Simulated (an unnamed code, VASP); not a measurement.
# BiP: VASP beside the unnamed code, part 2 of 2

Aim: how closely do two programs agree when they are given the same cell, functional and k mesh? The cell is generated by rule, not measured, and may not be a known phase. The cell is taken from a series of runs on this material, whose earlier steps may have relaxed, scaled, displaced or heated it; both programs get it as it stands.

VASP 6.6.1 and the unnamed code.

So far: Starting point; VASP: zone-centre phonons, PBEsol.

The structure was built from a prototype and need not be the compound's stable phase.

### 3. The unnamed code: zone-centre phonons, PBEsol

Level of this step: the unnamed code beside VASP: Kohn-Sham DFT, plane waves, PBEsol (unnamed code).

Unnamed-code runs on norm-conserving files, of PseudoDojo where its log says so.

The same cell, functional, mesh and smearing now go to the unnamed code, which takes its cutoff from its data sets.

input.yaml

```yaml
crystal:
  lattice:
    - [0.0, 2.8838345429, 2.8838345429]
    - [2.8838345429, 0.0, 2.8838345429]
    - [2.8838345429, 2.8838345429, 0.0]
  atoms:
    - { symbol: Bi, position: [0.0, 0.0, 0.0] }
    - { symbol: P, position: [0.5, 0.5, 0.5] }
kpoints:
  mp_grid: { grid: [12, 12, 12] }
hamiltonian:
  xc: pbesol
  pseudopotentials: { kind: nc }
scf:
  occupations: { method: methfessel_paxton, width: 0.2 }
output:
  eigenvalues: true
phonons:
  method: dfpt
  qmesh: [4, 4, 4]
  temperatures: { t_max: 1000, t_step: 50 }
  qpath:
    path:
      - [[0.0, 0.0, 0.0], [0.5, 0.0, 0.5], [0.625, 0.25, 0.625]]
      - [[0.375, 0.375, 0.75], [0.0, 0.0, 0.0], [0.5, 0.5, 0.5], [0.5, 0.25, 0.75], [0.5, 0.0, 0.5]]
    npoints: 10
```

Launch:

```console
> dft run input.yaml --threads 4 --pin off --max-ram 7168MiB --backend cpu --events-out ev --progress --plain --runs-dir out
```

Numbers of over 12 decimals in the logs are rounded to 6 here.

Output:

```text
Engine: dft, x86_64-unknown-linux-gnu
Pseudopotentials: kind: nc
Pseudopotential: Bi, nc, valence charge 15, recommended cutoff 897.975746 eV (normal), Bi.nc.paw (PseudoDojo's, or run here from an input of PseudoDojo's: the run reads no file of this project's for it)
Pseudopotential: P, nc, valence charge 5, recommended cutoff 598.650497 eV (normal), P.nc.paw (PseudoDojo's, or run here from an input of PseudoDojo's: the run reads no file of this project's for it)
Functional definition: PBEsol
  exchange = pbesol_x
  correlation = pbesol_c
Crystal: 2 atoms, lattice volume = 47.967 Å³
Basis set: ecut = 897.975746 eV, 2891 PW (Γ), exchange–correlation on 80×80×80 points (8 copies of the dense FFT grid, shifted against one another)
Bands: 14, of which v1, the nominal top of the filled ones, is band 10 counted from 1 (9 counted from 0)
Symmetry: 48 space group operations
k-points: 72 of 1728
Non-local potential: Bi, projectors of the file, l = 0: 2, l = 1: 2, l = 2: 2, l = 3: 2
Non-local potential: P, projectors of the file, l = 0: 2, l = 1: 2, l = 2: 2
Initial density: superposition of atomic densities (chi_scale 0.1, normalization cell, long waves kept (reshape's long-wave potential 0.00 eV rms))
Initial wavefunctions: pseudopotential atomic-orbital guess
Functional: x = pbesol(κ = 0.804, μ = 0.123457), c = pbesol(β = 0.046)
SCF iter   1: F=—  HF=-2411.045670 eV  |F-HF|=—  |Δ(HF+E_count)|=         —  Δρ=2.95e-2  dr2=8.41e-1  ethr=3.10e-3  ⟨swp⟩=6.5  Hψ=6010  notcnv=0
preconditioner: auto → none  [insulator: Δε(μ)=0.219 eV  Ē_g=17.864 eV  σ=0.200 eV  W_gap=0.64  n_scr=14 (ndim 8)  ℏωp=24.0 eV  f_vac=0.000  D(μ)=0.01/eV (n_scr^D=0)  ε∞_Penn≈2.8]
SCF iter   2: F=—  HF=-2410.855210 eV  |F-HF|=—  |Δ(HF+E_count)|=   1.90e-1  S|Δr|=    0.00e0  Δρ=1.37e-2  dr2=1.36e-1  ethr=3.10e-3  ⟨swp⟩=3.1  Hψ=2373  notcnv=0
SCF iter   3: F=—  HF=-2410.820787 eV  |F-HF|=—  |Δ(HF+E_count)|=   3.44e-2  S|Δr|=    0.00e0  Δρ=5.63e-3  dr2=1.08e-2  ethr=6.78e-4  ⟨swp⟩=2.1  Hψ=1266  notcnv=0
SCF iter   4: F=—  HF=-2410.820031 eV  |F-HF|=—  |Δ(HF+E_count)|=   7.56e-4  S|Δr|=    0.00e0  Δρ=6.25e-4  dr2=1.43e-4  ethr=5.42e-5  ⟨swp⟩=1.1  Hψ=1048  notcnv=0
SCF iter   5: F=—  HF=-2410.820021 eV  |F-HF|=—  |Δ(HF+E_count)|=   1.02e-5  S|Δr|=    0.00e0  Δρ=3.44e-4  dr2=3.23e-5  ethr=7.17e-7  ⟨swp⟩=2.4  Hψ=1662  notcnv=0
SCF iter   6: F=—  HF=-2410.820012 eV  |F-HF|=—  |Δ(HF+E_count)|=   9.01e-6  S|Δr|=    0.00e0  Δρ=1.18e-4  dr2=4.42e-6  ethr=1.61e-7  ⟨swp⟩=2.2  Hψ=1429  notcnv=0
SCF iter   7: F=—  HF=-2410.820010 eV  |F-HF|=—  |Δ(HF+E_count)|=   1.51e-6  S|Δr|=    0.00e0  Δρ=6.01e-5  dr2=1.15e-6  ethr=2.21e-8  ⟨swp⟩=2.6  Hψ=1717  notcnv=0
SCF iter   8: F=—  HF=-2410.820009 eV  |F-HF|=—  |Δ(HF+E_count)|=   1.35e-6  S|Δr|=    0.00e0  Δρ=7.12e-6  dr2=1.14e-8  ethr=5.75e-9  ⟨swp⟩=2.3  Hψ=1501  notcnv=0
SCF iter   9: F=—  HF=-2410.820009 eV  |F-HF|=—  |Δ(HF+E_count)|=   7.66e-9  S|Δr|=    0.00e0  Δρ=1.58e-6  dr2=4.89e-10  ethr=5.72e-11  ⟨swp⟩=2.1  Hψ=1744  notcnv=0
SCF iter  10: F=-2410.820009 eV  HF=-2410.820009 eV  |F-HF|=4.55e-12  |Δ(HF+E_count)|=  1.79e-10  S|Δr|=    0.00e0  Δρ=1.05e-7  dr2=4.64e-12  ethr=1.00e-12  ⟨swp⟩=6.5  Hψ=5744  notcnv=0
SCF 1 converged in 10 iterations: F = -2410.820009 eV  dr2 = 4.64e-12
Initial density: read from a saved state, or passed on in memory by an earlier SCF of this step, an earlier step, the calling program or the single point that the run made first
iter 1 solved again at ethr=9.58e-8 eV; its pass at ethr=3.10e-3 eV (dr2=1.92e-5 eV) is discarded
SCF iter   1: F=—  HF=-2410.820009 eV  |F-HF|=—  |Δ(HF+E_count)|=         —  Δρ=3.70e-7  dr2=2.94e-11  ethr=9.58e-8  ⟨swp⟩=4.5  Hψ=9740  notcnv=0
eigensolver tolerance schedule: the retry pair's looser diagonalisation over-reported the residual by 651256.42 of it (diagonalisation noise at an unbounded share of the residual, at the tolerance the schedule requests for it); recorded, not acted on — ethr = c·dr2/N_el stays at c = 1.0e-1
preconditioner: auto → Kerker (q_TF=auto, 2.358 Å⁻¹)  [metal: Δε(μ)=0.141 eV  Ē_g=18.180 eV  σ=0.200 eV  W_gap=0.47  n_scr=14 (ndim 8)  ℏωp=24.0 eV  f_vac=0.000  D(μ)=0.15/eV (n_scr^D=0)]
SCF iter   2: F=—  HF=-2410.820009 eV  |F-HF|=—  |Δ(HF+E_count)|=   2.31e-7  S|Δr|=    0.00e0  Δρ=1.48e-7  dr2=2.72e-12  ethr=1.00e-12  ⟨swp⟩=4.2  Hψ=6159  notcnv=0
SCF iter   3: F=-2410.820009 eV  HF=-2410.820009 eV  |F-HF|=4.55e-13  |Δ(HF+E_count)|=  2.27e-12  S|Δr|=    0.00e0  Δρ=9.51e-8  dr2=1.15e-12  ethr=1.00e-12  ⟨swp⟩=1.0  Hψ=2304  notcnv=0
SCF 2 converged in 3 iterations: F = -2410.820009 eV  dr2 = 1.15e-12
k-points: 163 of 1728 (irreducible under 8 space group operations, time reversal used)
iter 1 solved again at ethr=1.63e-7 eV; its pass at ethr=3.10e-3 eV (dr2=3.25e-5 eV) is discarded
SCF iter   1: F=—  HF=-2410.820638 eV  |F-HF|=—  |Δ(HF+E_count)|=         —  Δρ=5.00e-5  dr2=1.76e-6  ethr=1.63e-7  ⟨swp⟩=4.2  Hψ=18965  notcnv=0  defer=304
preconditioner: auto → none  [insulator: Δε(μ)=0.028 eV  Ē_g=18.183 eV  n_scr=14 (ndim 8)  ℏωp=24.0 eV  f_vac=0.000  ε∞_Penn≈2.7]
SCF iter   2: F=—  HF=-2410.820637 eV  |F-HF|=—  |Δ(HF+E_count)|=   1.25e-6  Δρ=1.92e-5  dr2=3.22e-7  ethr=8.82e-9  ⟨swp⟩=2.0  Hψ=3021  notcnv=0  defer=289
[...]
NSCF: frozen V_eff on 1872 k-points
DFPT response loops at q = (0, 0, 0.25) (fractional): mixed as the last ones told, above
NSCF: frozen V_eff on 952 k-points
DFPT response loops at q = (0, 0, -0.5) (fractional): mixed as the last ones told, above
NSCF: frozen V_eff on 1020 k-points
DFPT response loops at q = (0, 0.25, 0.25) (fractional): mixed as the last ones told, above
NSCF: frozen V_eff on 3456 k-points
DFPT response loops at q = (0, 0.25, -0.5) (fractional): mixed as the last ones told, above
phonons.qmesh, q = [0.0000, 0.2500, -0.5000]: its response loops start from zero, take more passes and end by a threshold: the memory limit or budget leaves too little room for the subspace of the ground state's own states beside the solves, or none could be made (phonons.method)
NSCF: frozen V_eff on 1872 k-points
DFPT response loops at q = (0, 0.25, -0.25) (fractional): mixed as the last ones told, above
NSCF: frozen V_eff on 560 k-points
DFPT response loops at q = (0, -0.5, -0.5) (fractional): mixed as the last ones told, above
NSCF: frozen V_eff on 1020 k-points
DFPT response loops at q = (0.25, -0.5, -0.25) (fractional): mixed as the last ones told, above
SCF converged after 10 iterations
Stability not checked: this state was not tested for a lower state beside it, because cold or Methfessel-Paxton smearing, or corrected tetrahedra, fill the levels in a way that the test cannot read (fill_not_monotonic; see scf.lower_state_search)
Free energy (F): -2410.820009 eV
Harris-Foulkes:  -2410.820009 eV  (|F-HF|=4.55e-12)
Internal energy: -2410.822665 eV  (E = F + TS)
E sigma→0 (E₀):  -2410.820673 eV
Entropy (-TS):   0.002656 eV (1.328 meV/atom)
Fermi energy:    10.632397 eV
Step filling:    the computed levels leave a gap of 0.0282 eV = 0.1 smearing widths at the electron count; against every level under it full and every level over it empty, smearing changes F+E_penalty+E_count by +0.629 meV and its σ→0 estimate by -0.035 meV
--- Per-component energies (eV) ---
  E_band       = -76.528748
  E_kinetic    = 1133.319875
  E_local      = -1352.600913  (includes V_loc(G=0)·N_el)
  E_nonlocal   = -389.989698
  E_hartree    = 466.547060
  E_xc         = -633.221718
  E_vxc        = -400.352215  (∫ρ·V_xc dr)
  E_ewald      = -1634.877271
  E_smearing   = 0.002656  (= −TS)
  E_closure    = 0.000000  (closes the sum)
  Σ components = -2410.820009   (vs F -2410.820009, Δ=0.00e0)
--- Band table (eV; the first three rows and the last of 72) ---
  k-point 0: bands = [... 6 lower, 5.2099, 8.8237, 8.8237, 8.8237, 14.7067, 14.7067, 14.7067, 16.0902]
  k-point 1: bands = [... 6 lower, 4.8421, 8.8433, 8.8433, 9.0316, 14.2129, 14.2564, 14.2564, 16.0502]
  k-point 2: bands = [... 6 lower, 3.9631, 8.9084, 8.9084, 9.4405, 13.3103, 13.3627, 13.3627, 16.1079]
  k-point 71: bands = [... 6 lower, 0.8852, 5.3291, 5.3291, 10.3583, 11.4810, 15.6674, 15.6674, 18.0235]
--- Phonons (Γ-DFPT): 2 representative perturbations + reference (Σ response iterations 5) ---
  ASR residual: 1.899e-4 → 0.000e0 eV/Å²; symmetrization residual: 1.351e-5 eV/Å²
  ASR residual per site (eV/Å²): 1.90e-4 2.39e-5
  Γ frequencies (cm⁻¹): -162.42 -162.42 -162.42 0.00 0.00 0.00
--- Phonons (arbitrary-q DFPT): 8 irreducible q on the 4×4×4 mesh ---
  q = [0.0000, 0.0000, 0.0000] (star 1, of the zone-centre solve; hermiticity 1.03e-5, symmetrization 2.66e-14): -162.42 -162.42 -162.42 -0.00 0.00 0.00
  q = [0.0000, 0.0000, 0.2500] (star 8, 2 solved perturbations on 936 of 1728 k-point pairs; hermiticity 7.42e-7, symmetrization 3.85e-8, the responses' own estimated error 8.7e-5 eV/Å²): 50.69 50.69 82.02 204.67 204.67 241.11
  q = [0.0000, 0.0000, -0.5000] (star 4, 2 solved perturbations on 476 of 1728 k-point pairs; hermiticity 7.77e-8, symmetrization 3.88e-8, the responses' own estimated error 9.0e-5 eV/Å²): 75.34 75.34 119.18 234.50 234.50 257.06
  q = [0.0000, 0.2500, 0.2500] (star 6, 4 solved perturbations in 1608 linear systems a pass and spin channel, the states on 510 of 1728 k-point pairs; hermiticity 4.63e-7, symmetrization 7.51e-8, the responses' own estimated error 1.2e-4 eV/Å²): 24.93 24.93 88.54 115.29 115.29 233.16
  q = [0.0000, 0.2500, -0.5000] (star 24, 4 solved perturbations in 5328 linear systems a pass and spin channel, the states on 1728 of 1728 k-point pairs; hermiticity 2.66e-5, symmetrization 3.71e-13): 57.73 62.13 91.57 184.20 191.42 220.22
  q = [0.0000, 0.2500, -0.2500] (star 12, 4 solved perturbations in 2892 linear systems a pass and spin channel, the states on 936 of 1728 k-point pairs; hermiticity 1.04e-6, symmetrization 9.98e-8, the responses' own estimated error 8.4e-5 eV/Å²): 47.12 70.85 104.43 129.76 223.51 245.69
  q = [0.0000, -0.5000, -0.5000] (star 3, 4 solved perturbations in 886 linear systems a pass and spin channel, the states on 280 of 1728 k-point pairs; hermiticity 1.50e-6, symmetrization 6.08e-8, the responses' own estimated error 8.0e-5 eV/Å²): 31.23 31.23 54.30 150.04 150.04 164.21
  q = [0.2500, -0.5000, -0.2500] (star 6, 4 solved perturbations in 1544 linear systems a pass and spin channel, the states on 510 of 1728 k-point pairs; hermiticity 8.47e-7, symmetrization 8.70e-8, the responses' own estimated error 7.6e-5 eV/Å²): 52.07 52.07 84.48 156.04 156.04 231.99
  sum rule: each row above includes the acoustic sum rule's correction from the zone centre's row sums; it moved no ω² by more than (0.50 cm⁻¹)²
  mesh force constants: q→R imaginary residual 1.24e-18; ASR residual 1.899e-4 → 0.000e0 eV/Å²; symmetrization residual 4.441e-15 eV/Å²
  interpolated dispersion: 62 rows × 6 modes
  density of states and harmonic sums: on the 20×20×20 q-mesh, interpolated from the force constants of a 4×4×4 supercell (no non-analytic term)
  largest difference from the sums on the solved wave vectors: F 8.09e-3 eV, S 1.15e-5 and C_V 4.16e-6 eV/K
  zero-point energy: 0.048059 eV/cell   skipped modes (ω ≤ 0): 35, of them read as no rigid motion or as one in doubt: 32 (5.363e-2 modes/cell left out, lowest -162.42 cm⁻¹)   left out of the sums: 9.00e-3 of the cell's modes: C_V's classical limit lies that fraction below 3 k_B per atom; for a crystal, a wire or a layer, F and S can be off by more, and a phonons.interpolated_qmesh denser along its periods is the remedy for the sampling
```

Wall time 11 min (4 threads of Intel Xeon Platinum 8375C at 2.90GHz (Ice Lake), shared host); peak memory 4.9 GiB.

Reading the cycles: dr2 is the Hartree energy of the density residual (eV), the measure of convergence; HF is the Harris–Foulkes estimate of the energy, which meets the free energy F at convergence.

### 4. Comparison

Known differences besides the potentials themselves: VASP's run holds the zone centre alone; the cutoff is 897.976 eV in the unnamed code and 500 eV in VASP. Total energies have different zeros and are not compared.

The two programs side by side:

```csv
quantity,unnamed code,VASP,difference
"optical mode 1 to 3 (imaginary, printed as negative) (cm⁻¹)",-162.4,-164.4,+2.0
```

Modes are paired by rising frequency, not by their patterns, so a pair may set unlike modes beside each other; they are those without the splitting of longitudinal modes.

### 5. Results

| Property | Result |
| --- | --- |
| r.m.s. difference of the optical zone-centre modes, each program's sorted by frequency (zone-centre phonons, PBEsol) | 2.0 cm⁻¹ |

What this shows: The r.m.s. difference of the optical zone-centre modes, each program's sorted by frequency is 2.0 cm⁻¹ (zone-centre phonons, PBEsol). How closely two codes agree says nothing of how well the functional describes the real material.

[Lines on the potential files, build, host, timing and source positions are cut from VASP's logs without a mark.]

[Logs are printed without paths, hosts, clocks, repeated set-up lines and the standing remarks that a program may print on its own settings, such as how far it seeks lower states.]

[Hosts, paths, dates, database ids (printed as entryN), source tags and the programs' standing remarks are cut or masked in the printed files.]

[VASP runs that did not converge can be left out without a line of their own.]
